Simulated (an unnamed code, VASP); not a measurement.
# SrTiO3 in two plane-wave programs

One calculation is typed for both programs; each brings its own data sets. How far apart do they land? The structure shown is the end of the unnamed-code relaxation below.

Method: plane waves, with VASP 6.6.1 beside it; PBEsol, in the unnamed code.

### 1. Set-up

Symmetry: P4/mmm, No. 123, tetragonal system. The conventional cell has a = 3.852 Å, b = 3.852 Å, c = 3.915 Å, α = 90.00°, β = 90.00°, γ = 90.00°. Nearest to Sr lie 12 O at 2.72 to 2.75 Å. Ti has 6 O at 1.93 to 1.96 Å nearest. O has 2 Ti at 1.96 Å and 4 Sr at 2.72 Å nearest. Nearest to O lie 2 Ti at 1.93 Å and 4 Sr at 2.75 Å. Farther neighbours and most contacts between anions are not listed.

Structure file:

```cif
data_structure
_symmetry_space_group_name_H-M 'P 1'
_symmetry_Int_Tables_number 1
_cell_length_a 3.8524
_cell_length_b 3.8524
_cell_length_c 3.9150
_cell_angle_alpha 90.000
_cell_angle_beta 90.000
_cell_angle_gamma 90.000
_cell_volume 58.10
loop_
_atom_site_label
_atom_site_type_symbol
_atom_site_fract_x
_atom_site_fract_y
_atom_site_fract_z
_atom_site_occupancy
Sr1 Sr 0.00000 0.00000 0.00000 1
Ti2 Ti 0.50000 0.50000 0.50000 1
O3 O 0.50000 0.50000 0.00000 1
O4 O 0.50000 0.00000 0.50000 1
O5 O 0.00000 0.50000 0.50000 1
```

### 2. The unnamed code: relaxation, PBEsol

The unnamed code runs on its PAW soft_1 files.

This run makes the geometry at which the two programs are then compared.

The input, input.yaml:

```yaml
crystal:
  lattice:
    - [3.85243155, 0.0, 0.0]
    - [0.0, 3.85243155, 0.0]
    - [0.0, 0.0, 3.91469307]
  atoms:
    - { symbol: Sr, position: [0.0, 0.0, 0.0] }
    - { symbol: Ti, position: [0.5, 0.5, 0.5] }
    - { symbol: O, position: [0.5, 0.5, 0.0] }
    - { symbol: O, position: [0.5, 0.0, 0.5] }
    - { symbol: O, position: [0.0, 0.5, 0.5] }
kpoints:
  mp_grid: { grid: [7, 7, 7] }
scf:
  occupations: { method: fermi_dirac, width: 0.02 }
hamiltonian:
  xc: pbesol
  pseudopotentials: { kind: paw, paw: { folder: soft_1 }, xc_functional: pbe }
basis:
  ecutwfc: 600
output:
  forces: true
  stress: true
  write_density: true
  write_potential: true
  elf: true
  volumetric_format: npy
relax:
  f_tol: 0.005
  max_steps: 70
  cell: { stress_tol: 0.02, p_target: 0, fix: [a, b, alpha, beta, gamma] }
```

Run with:

```bash
$ dft run input.yaml --threads 4 --pin off --max-ram 10240MiB --backend cpu --events-out ev --progress --plain --runs-dir out
```

Numbers of over 12 decimals in the logs are rounded to 6 here.

Log:

```text
Engine: dft, x86_64-unknown-linux-gnu
Pseudopotentials: kind: paw
Pseudopotential: Sr, paw, valence charge 10, recommended cutoff 420 eV (normal), soft_1/Sr.paw
Pseudopotential: Ti, paw, valence charge 12, recommended cutoff 420 eV (normal), soft_1/Ti.paw
Pseudopotential: O, paw, valence charge 6, recommended cutoff 420 eV (normal), soft_1/O.paw
Functional definition: PBEsol
  exchange = pbesol_x
  correlation = pbesol_c
Crystal: 5 atoms, lattice volume = 58.099 Å³
Basis set: ecut = 600 eV, 1935 PW (Γ), exchange–correlation on 64×64×64 points (8 copies of the dense FFT grid, shifted against one another)
Bands: 25, of which v1, the nominal top of the filled ones, is band 20 counted from 1 (19 counted from 0)
Symmetry: 16 space group operations
Space group: P4/mmm (ITA 123), of the structure as read, at distance tolerance 3.9e-5 Å
k-points: 40 of 343
Non-local potential: Sr, projectors of the file, l = 0: 3, l = 1: 2, l = 2: 2
Non-local potential: Ti, projectors of the file, l = 0: 3, l = 1: 2, l = 2: 3, l = 3: 1
Non-local potential: O, projectors of the file, l = 0: 2, l = 1: 2, l = 2: 1
PAW form: soft (Blöchl's): semilocal exchange-correlation on the pseudo side does not see the compensation charge
PAW frozen core: Sr, regenerated for the run's functional, and the local potential with it (the file was generated under x = pbe(κ = 0.804, μ = 0.219515), c = pbe(β = 0.066725))
PAW frozen core: Ti, regenerated for the run's functional, and the local potential with it (the file was generated under x = pbe(κ = 0.804, μ = 0.219515), c = pbe(β = 0.066725))
PAW frozen core: O, regenerated for the run's functional, and the local potential with it (the file was generated under x = pbe(κ = 0.804, μ = 0.219515), c = pbe(β = 0.066725))
PAW one-centre angular grid: Sr, 110 points (default); XC on 64 Gauss nodes
PAW one-centre angular grid: Ti, 590 points (default); XC on 64 Gauss nodes
PAW one-centre angular grid: O, 110 points (default); XC on 64 Gauss nodes
Initial density: superposition of atomic densities (chi_scale 0.1, normalization cell, long waves kept (reshape's long-wave potential 0.00 eV rms))
Initial wavefunctions: pseudopotential atomic-orbital guess
Functional: x = pbesol(κ = 0.804, μ = 0.123457), c = pbesol(β = 0.046)
SCF iter   1: F=—  HF=-7657.474393 eV  |F-HF|=—  |Δ(HF+E_count)|=         —  Δρ=5.20e-2  dr2=1.33e0  ethr=3.10e-3  ⟨swp⟩=7.7  Hψ=5240  notcnv=0
preconditioner: auto → Resta (q_TF=auto, 2.564 Å⁻¹)  ε∞=5.3  [insulator: Δε(μ)=2.127 eV  Ē_g=12.937 eV  σ=0.020 eV  W_gap=1.00  n_scr=18 (ndim 8)  ℏωp=26.7 eV  f_vac=0.000  D(μ)=0.00/eV (n_scr^D=0)  ε∞_Penn≈5.3]
SCF iter   2: F=—  HF=-7657.323969 eV  |F-HF|=—  |Δ(HF+E_count)|=   1.50e-1  Δρ=2.78e-2  dr2=4.73e-1  ethr=3.10e-3  ⟨swp⟩=2.1  Hψ=1485  notcnv=0  defer=40
SCF iter   3: F=—  HF=-7657.268645 eV  |F-HF|=—  |Δ(HF+E_count)|=   5.53e-2  Δρ=6.92e-3  dr2=1.68e-2  ethr=1.18e-3  ⟨swp⟩=2.4  Hψ=1960  notcnv=0  defer=40
SCF iter   4: F=—  HF=-7657.270751 eV  |F-HF|=—  |Δ(HF+E_count)|=   2.11e-3  Δρ=2.39e-3  dr2=1.95e-3  ethr=4.21e-5  ⟨swp⟩=2.3  Hψ=1618  notcnv=0  defer=40
SCF iter   5: F=—  HF=-7657.271494 eV  |F-HF|=—  |Δ(HF+E_count)|=   7.42e-4  Δρ=3.28e-4  dr2=5.67e-5  ethr=4.89e-6  ⟨swp⟩=2.0  Hψ=1841  notcnv=0  defer=40
SCF iter   6: F=—  HF=-7657.271549 eV  |F-HF|=—  |Δ(HF+E_count)|=   5.56e-5  Δρ=8.36e-5  dr2=4.48e-6  ethr=1.42e-7  ⟨swp⟩=2.0  Hψ=1677  notcnv=0  defer=40
SCF iter   7: F=—  HF=-7657.271551 eV  |F-HF|=—  |Δ(HF+E_count)|=   2.30e-6  Δρ=2.31e-5  dr2=3.32e-7  ethr=1.12e-8  ⟨swp⟩=2.3  Hψ=1543  notcnv=0  defer=40
SCF iter   8: F=-7657.271551 eV  HF=-7657.271551 eV  |F-HF|=2.27e-8  |Δ(HF+E_count)|=   3.06e-8  Δρ=9.27e-6  dr2=4.18e-8  ethr=2.50e-10  ⟨swp⟩=10.3  Hψ=7393  notcnv=0
SCF 1 converged in 8 iterations: F = -7657.271551 eV  dr2 = 4.18e-8
  greatest PAW one-centre occupation: 0.998 electrons in one spin orbital (limit 2), on the Ti atom at site 1 (counted from 0), in its partial waves of l = 0
relax step   1: F+E_penalty+E_count = -7657.27155143 eV  Δ(F+E_penalty+E_count) = +0.000e0 eV  max|allowed force component| = 6.303e-29 eV/Å  Δτ_max = 0.0000 Å  P = +2.790 GPa  Ω = 58.099 Å³  fix = [a, b, alpha, beta, gamma]  reactions: a +4.164, b +4.164 GPa  (8 SCF iters, dr2 threshold 1.00e-7 eV, accepted)
[...]
relax step   2: F+E_penalty+E_count = -7657.27155187 eV  Δ(F+E_penalty+E_count) = -4.385e-7 eV  max|allowed force component| = 5.861e-29 eV/Å  Δτ_max = 0.0000 Å  P = +2.777 GPa  Ω = 58.103 Å³  energy of the carried Pulay correction = -3.797e-7 eV  fix = [a, b, alpha, beta, gamma]  reactions: a +4.157, b +4.157 GPa  (6 SCF iters, accepted)
[...]
relax step   3: F+E_penalty+E_count = -7657.27155190 eV  Δ(F+E_penalty+E_count) = -2.663e-8 eV  max|allowed force component| = 4.378e-29 eV/Å  Δτ_max = 0.0000 Å  P = +2.777 GPa  Ω = 58.103 Å³  fix = [a, b, alpha, beta, gamma]  reactions: a +4.157, b +4.157 GPa  stress off target by 1.79e-2 GPa on what of the cell is left free  SCF on the basis re-selected at this cell (its energy is not comparable with the rows above)  (8 SCF iters)
basis re-selected at this cell: Δ(F+E_penalty+E_count) = -2.663e-8 eV, ΔP = +0.000 GPa vs the last step (what re-selecting the basis moved, of the pressure what is left beyond the Pulay correction that the steps carried, after the strain that the cell walked since its last selection, with what the two solves' SCF thresholds leave and, on support functions, any second-order correction that the steps lacked; it is no m [...]
SCF converged after 8 iterations
Free energy (F): -7657.271552 eV
Harris-Foulkes:  -7657.271552 eV  (|F-HF|=1.82e-12)
Internal energy: -7657.271552 eV  (E = F + TS)
E sigma→0 (E₀):  -7657.271552 eV
Fermi energy:    11.087098 eV
--- Per-component energies (eV) ---
  E_band       = -195.230105
  E_kinetic    = 1021.394682
  E_local      = -2421.592153  (includes V_loc(G=0)·N_el)
  E_nonlocal   = 451.115648
  E_hartree    = 837.428651
  E_xc         = -505.171663
  E_vxc        = -578.012598  (∫ρ·V_xc dr)
  E_paw        = -4125.930181  (= ΣΔE_a)
  E_vpaw       = -342.993511  (= ΣTr[D̂ρ^β])
  E_aug_tail   = 0.000575  (compensation charges beyond the density's cutoff)
  E_ewald      = -2914.896707
  E_core_change = 0.379596  (= ΣΔE_core)
  E_smearing   = -0.000000  (= −TS)
  E_closure    = 0.000000  (closes the sum)
  Σ components = -7657.271552   (vs F -7657.271552, Δ=0.00e0)
--- Forces (eV/Å), atoms counted from 1 ---
  atom   1  Sr    -0.00000000     0.00000000     0.00000000
  atom   2  Ti     0.00000000    -0.00000000     0.00000000
  atom   3  O      0.00000000     0.00000000     0.00000000
  atom   4  O      0.00000000     0.00000000     0.00000000
  atom   5  O      0.00000000    -0.00000000     0.00000000
  max |Σ_I F_I| component: 6.51e-29 eV/Å
--- Stress (GPa, compression-positive) ---
        4.156551       0.000000       0.000000
        0.000000       4.156551       0.000000
        0.000000       0.000000       0.017883
  P = ⅓ Tr σ = 2.7770 GPa (27.770 kbar)
--- Band table (eV; the first three rows and the last of 40) ---
  k-point 0: bands = [... 16 lower, 8.9647, 9.8341, 9.8535, 9.8535, 12.0437, 12.0437, 12.0720, 14.6591, ... 1 higher]
  k-point 1: bands = [... 16 lower, 8.7287, 9.2205, 9.7322, 9.7322, 12.1028, 12.4930, 12.4930, 14.8054, ... 1 higher]
  k-point 2: bands = [... 16 lower, 8.2280, 8.3732, 9.5739, 9.5739, 12.1741, 13.3261, 13.3261, 14.8182, ... 1 higher]
  k-point 39: bands = [... 16 lower, 6.4273, 9.9930, 10.0237, 10.1057, 14.6805, 14.6935, 14.7676, 17.3711, ... 1 higher]
--- Relaxed structure (2 steps of the walk, 2 accepted, 1 SCFs on fresh bases) ---
  F+E_penalty+E_count = -7657.27155190 eV   max|allowed force component| = 4.378e-29 eV/Å   (the final SCF, on the basis selected at the relaxed cell)
  cell:  # Å, volume = 58.1031 Å³
    - [3.85243155, 0.0, 0.0]
    - [0.0, 3.85243155, 0.0]
    - [0.0, 0.0, 3.914977]
  atoms:
    - { symbol: Sr, position: [0, 0, 0.0] }
    - { symbol: Ti, position: [0.5, 0.5, 0.500000] }
    - { symbol: O, position: [0.5, 0.5, 0.0] }
    - { symbol: O, position: [0.5, 0, 0.500000] }
    - { symbol: O, position: [0, 0.5, 0.500000] }
```

Together with a second run for the bands (not shown), it took 2.7 s on 4 threads of AMD EPYC 9B45 (Zen 5), shared host.

### 3. VASP: single point, PBEsol, pair 1

The same cell, functional, mesh and smearing now go to VASP, with its own data sets.

Lines of VASP's logs that name or quote its potential files are left out.

The input, INCAR:

```
SYSTEM = SrTiO3
PREC = Accurate
ENCUT = 600
EDIFF = 1E-06
NELM = 120
ISMEAR = -1
SIGMA = 0.02
LREAL = .FALSE.
ALGO = Normal
GGA = PS
NBANDS = 26
LASPH = .TRUE.
LORBIT = 11
LWAVE = .FALSE.
LCHARG = .FALSE.
ISIF = 2
GGA_COMPAT = .FALSE.
EFERMI = MIDGAP
KPAR = 2
```

The input, POSCAR:

```
SrTiO3
1.0
    3.8524315500      0.0000000000      0.0000000000
    0.0000000000      3.8524315500      0.0000000000
    0.0000000000      0.0000000000      3.9149772305
Sr Ti O
1 1 3
Direct
    0.0000000000      0.0000000000      0.0000000000
    0.5000000000      0.5000000000      0.5000000000
    0.5000000000      0.5000000000      0.0000000000
    0.5000000000      0.0000000000      0.5000000000
    0.0000000000      0.5000000000      0.5000000000
```

The input, KPOINTS:

```
Automatic mesh
0
Gamma
7 7 7
0 0 0
```

The projector-augmented-wave data sets are Sr_sv, Ti_sv and O (PBE family, release 64).

Run with:

```bash
$ mpirun -np 2 vasp_std
```

Log:

```text
[banner, memory and clock lines left out]
running    2 mpi-ranks, on    1 nodes
 distrk:  each k-point on    1 cores,    2 groups
 distr:  one band on    1 cores,    1 groups

 POSCAR found type information on POSCAR SrTiO
 POSCAR found :  3 types and       5 ions
|                                                                             |
|               ----> ADVICE to this user running VASP <----                  |
|                                                                             |
|     You enforced a specific xc type in the INCAR file but a different       |
|     [... a line on the potential file left out ...]
|     I HOPE YOU KNOW WHAT YOU ARE DOING!                                     |
|                                                                             |

 LDA part: xc-table for (Slater+PW92), standard interpolation
 POSCAR, INCAR and KPOINTS ok, starting setup
 FFT: planning ... GRIDC
 FFT: planning ... GRID_SOFT
 FFT: planning ... GRID
 WAVECAR not read
 entering main loop
       N       E                     dE             d eps       ncg     rms          rms(c)
DAV:   1     0.473763792818E+03    0.47376E+03   -0.23543E+04  2080   0.190E+03
DAV:   2    -0.403755638792E+00   -0.47417E+03   -0.45980E+03  2360   0.497E+02
DAV:   3    -0.492287277946E+02   -0.48825E+02   -0.48281E+02  2954   0.150E+02
DAV:   4    -0.514655386911E+02   -0.22368E+01   -0.22334E+01  3008   0.285E+01
DAV:   5    -0.515337904950E+02   -0.68252E-01   -0.68220E-01  2958   0.408E+00    0.279E+01
DAV:   6    -0.420191095941E+02    0.95147E+01   -0.54473E+01  3130   0.692E+01    0.163E+01
DAV:   7    -0.420715354071E+02   -0.52426E-01   -0.73287E+00  2592   0.203E+01    0.115E+01
DAV:   8    -0.421146039485E+02   -0.43069E-01   -0.18922E+00  2638   0.146E+01    0.343E+00
DAV:   9    -0.420087318131E+02    0.10587E+00   -0.46041E-01  2682   0.723E+00    0.104E+00
DAV:  10    -0.420144405212E+02   -0.57087E-02   -0.16569E-01  2494   0.265E+00    0.969E-01
DAV:  11    -0.420021885274E+02    0.12252E-01   -0.53349E-02  3204   0.201E+00    0.169E-01
DAV:  12    -0.420021089225E+02    0.79605E-04   -0.25409E-03  2560   0.501E-01    0.961E-02
DAV:  13    -0.420021027895E+02    0.61329E-05   -0.66392E-04  3368   0.259E-01    0.518E-02
DAV:  14    -0.420020977583E+02    0.50313E-05   -0.14350E-04  2482   0.162E-01    0.225E-02
DAV:  15    -0.420020940763E+02    0.36820E-05   -0.30328E-05  2670   0.538E-02    0.144E-02
DAV:  16    -0.420020942946E+02   -0.21831E-06   -0.10170E-05  2610   0.244E-02    0.489E-03
DAV:  17    -0.420020940911E+02    0.20354E-06   -0.15300E-06  1676   0.138E-02
   1 F= -.42002094E+02 E0= -.42002094E+02  d E =-.378331E-22
```

OUTCAR, selected parts (step 3):

```text
ion  position               nearest neighbor table
   1  0.000  0.000  0.000-   3 2.72   3 2.72   3 2.72   3 2.72   5 2.75   4 2.75   5 2.75   5 2.75
                             5 2.75   4 2.75   4 2.75   4 2.75   2 3.35   2 3.35   2 3.35   2 3.35
   2  0.500  0.500  0.500-   4 1.93   5 1.93   4 1.93   5 1.93   3 1.96   3 1.96   1 3.35   1 3.35
                             1 3.35   1 3.35   1 3.35   1 3.35   1 3.35   1 3.35
   3  0.500  0.500  0.000-   2 1.96   2 1.96   1 2.72   1 2.72   1 2.72   1 2.72
   4  0.500  0.000  0.500-   2 1.93   2 1.93   1 2.75   1 2.75   1 2.75   1 2.75
   5  0.000  0.500  0.500-   2 1.93   2 1.93   1 2.75   1 2.75   1 2.75   1 2.75

  LATTYP: Found a simple tetragonal cell.
 ALAT       =     3.8524315500
 C/A-ratio  =     1.0162353775

 Subroutine GETGRP returns: Found 16 space group operations
 (whereof 16 operations were pure point group operations)

The static configuration has the point symmetry D_4h.

 Found     40 irreducible k-points:

   k-points           NKPTS =     40   k-points in BZ     NKDIM =     40   number of bands    NBANDS=     26

   dimension x,y,z NGX =    32 NGY =   32 NGZ =   32
   dimension x,y,z NGXF=    64 NGYF=   64 NGZF=   64

   ENCUT  =  600.0 eV  44.10 Ry    6.64 a.u.   7.69  7.69  7.82*2*pi/ulx,y,z

   NELECT =      40.0000    total number of electrons

 k-points in reciprocal lattice and weights: Automatic mesh
   0.00000000  0.00000000  0.00000000       0.003
   0.14285714  0.00000000  0.00000000       0.012
   0.28571429  0.00000000  0.00000000       0.012
   0.42857143  0.00000000  0.00000000       0.012
   0.14285714  0.14285714  0.00000000       0.012
   0.28571429  0.14285714  0.00000000       0.023
   0.42857143  0.14285714  0.00000000       0.023
   0.28571429  0.28571429  0.00000000       0.012
   0.42857143  0.28571429  0.00000000       0.023
[...]
0.42857143  0.28571429  0.42857143       0.047
   0.42857143  0.42857143  0.42857143       0.023

 average (electrostatic) potential at core
       1 -34.0321       2 -75.9436       3 -69.2696       4 -69.3460       5 -69.3460

 E-fermi :   5.1122

 k-point     1 :       0.0000    0.0000    0.0000
  band No.  band energies     occupation
    ...
     16       3.0191      2.00000
     17       3.0191      2.00000
     18       3.8714      2.00000
     19       3.8905      2.00000
     20       3.8905      2.00000
     21       6.0625      0.00000
     22       6.0625      0.00000
     23       6.0920      0.00000
     24       8.6659      0.00000
     25       8.7989      0.00000
    ...

 k-point     2 :       0.1429    0.0000    0.0000
  band No.  band energies     occupation
    ...
     16       2.7321      2.00000
     17       2.8203      2.00000
     18       3.2708      2.00000
     19       3.7449      2.00000
     20       3.7610      2.00000
     21       6.0980      0.00000
     22       6.5529      0.00000
     23       6.5771      0.00000
     24       8.7020      0.00000
     25       9.3607      0.00000
    ...

 k-point     3 :       0.2857    0.0000    0.0000
  band No.  band energies     occupation
    ...
     16       2.1862      2.00000
     17       2.2902      2.00000
     18       2.4284      2.00000
     19       3.5863      2.00000
     20       3.5906      2.00000
     21       6.1807      0.00000
     22       7.4525      0.00000
     23       7.4666      0.00000
     24       8.7164      0.00000
     25      10.3274      0.00000
    ...

  Total        1.6936525      1.6936525      0.1778666      0.0000000     -0.0000000      0.0000000
  in kB       46.7020321     46.7020321      4.9046255      0.0000000     -0.0000000      0.0000000
  external PRESSURE =      32.7695633 kB  Pullay stress =       0.0000000 kB

  energy-cutoff  :      600.00
  volume of cell :       58.10
      direct lattice vectors                 reciprocal lattice vectors
     3.852431550  0.000000000  0.000000000     0.259576319  0.000000000  0.000000000
     0.000000000  3.852431550  0.000000000     0.000000000  0.259576319  0.000000000
     0.000000000  0.000000000  3.914977230     0.000000000  0.000000000  0.255429327

 POSITION                                       TOTAL-FORCE (eV/Angst)
 -----------------------------------------------------------------------------------
      0.00000      0.00000      0.00000         0.000000      0.000000      0.000000
      1.92622      1.92622      1.95749         0.000000      0.000000      0.000000
      1.92622      1.92622      0.00000         0.000000      0.000000      0.000000
      1.92622      0.00000      1.95749         0.000000      0.000000      0.000000
      0.00000      1.92622      1.95749         0.000000      0.000000      0.000000
 -----------------------------------------------------------------------------------
    total drift:                                0.000000     -0.000000     -0.000000

  FREE ENERGIE OF THE ION-ELECTRON SYSTEM (eV)
  ---------------------------------------------------
  free  energy   TOTEN  =       -42.0020940911 eV

  energy  without entropy=      -42.0020940911  energy(sigma->0) =      -42.00209409

 total charge
# of ion       s       p       d       tot
------------------------------------------
    1        1.998   5.765   0.216   7.979
    2        2.242   6.346   1.805  10.394
    3        1.555   3.480   0.000   5.035
    4        1.558   3.489   0.000   5.048
    5        1.558   3.489   0.000   5.048
--------------------------------------------------
tot          8.912  22.570   2.021  33.503

[... 3 further parts left out ...]
```

The run ends at a pressure of 3.28 GPa.

### 4. Side by side

Known differences besides the potentials themselves: the unnamed code makes its cores anew for this functional, VASP keeps those of its PBE data sets; the unnamed code's pressure holds a Pulay correction, VASP's none. Total energies have different zeros and are not compared.

Both answers:

```
              quantity  unnamed  VASP  difference
        pressure (GPa)    2.78   3.28       -0.50
gap on the k mesh (eV)   1.938  1.901      +0.037
```

A gap on the mesh is an upper bound, since the band edges may lie between its points.

### 5. The unnamed code: relaxation, PBEsol

This run makes the geometry at which the two programs are then compared. The cell compared in this pair holds 57.31 Å³, against 58.10 Å³ for the pair before.

The structure compared here is the end of the unnamed-code relaxation.

Edit input.yaml of step 2 so:

```diff
@@ -2,5 +2,5 @@
   lattice:
-    - [3.85243155, 0.0, 0.0]
-    - [0.0, 3.85243155, 0.0]
-    - [0.0, 0.0, 3.91469307]
+    - [3.8135181, 0.0, 0.0]
+    - [0.0, 3.8135181, 0.0]
+    - [0.0, 0.0, 3.93804114]
   atoms:
@@ -23,6 +23,2 @@
   stress: true
-  write_density: true
-  write_potential: true
-  elf: true
-  volumetric_format: npy
 relax:
```

Run with:

```bash
$ dft run input.yaml --threads 4 --pin off --max-ram 10240MiB --backend cpu --events-out ev --progress --plain --runs-dir out
```

Log:

```text
[...]
Crystal: 5 atoms, lattice volume = 57.271 Å³
Basis set: ecut = 600 eV, 1895 PW (Γ), exchange–correlation on 64×64×64 points (8 copies of the dense FFT grid, shifted against one another)
Bands: 25, of which v1, the nominal top of the filled ones, is band 20 counted from 1 (19 counted from 0)
Symmetry: 16 space group operations
[...]
k-points: 40 of 343
[...]
--- Relaxed structure (3 steps of the walk, 3 accepted, 1 SCFs on fresh bases) ---
[...]
cell:  # Å, volume = 57.3053 Å³
    - [3.8135181, 0.0, 0.0]
    - [0.0, 3.8135181, 0.0]
    - [0.0, 0.0, 3.940429]
  atoms:
    - { symbol: Sr, position: [0, 0, 0.0] }
    - { symbol: Ti, position: [0.5, 0.5, 0.500000] }
    - { symbol: O, position: [0.5, 0.5, 0.0] }
    - { symbol: O, position: [0.5, 0, 0.500000] }
    - { symbol: O, position: [0, 0.5, 0.500000] }
[key lines of the parts left out:]
SCF converged after 8 iterations
Free energy (F): -7657.224606 eV
Fermi energy:    11.303806 eV
P = ⅓ Tr σ = 5.8510 GPa (58.510 kbar)
```

Together with a second run for the bands (not shown), it took 3 s on 4 threads of AMD EPYC 9B45 (Zen 5), shared host.

[end of part 1 of 2]

[Lines on the potential files, build, host, timing and source positions are cut from VASP's logs without a mark.]

[Logs are printed without paths, hosts, clocks, repeated set-up lines and the standing remarks that a program may print on its own settings, such as how far it seeks lower states.]

[Hosts, paths, dates, database ids (printed as entryN), source tags and the programs' standing remarks are cut or masked in the printed files.]

[VASP runs that did not converge can be left out without a line of their own.]
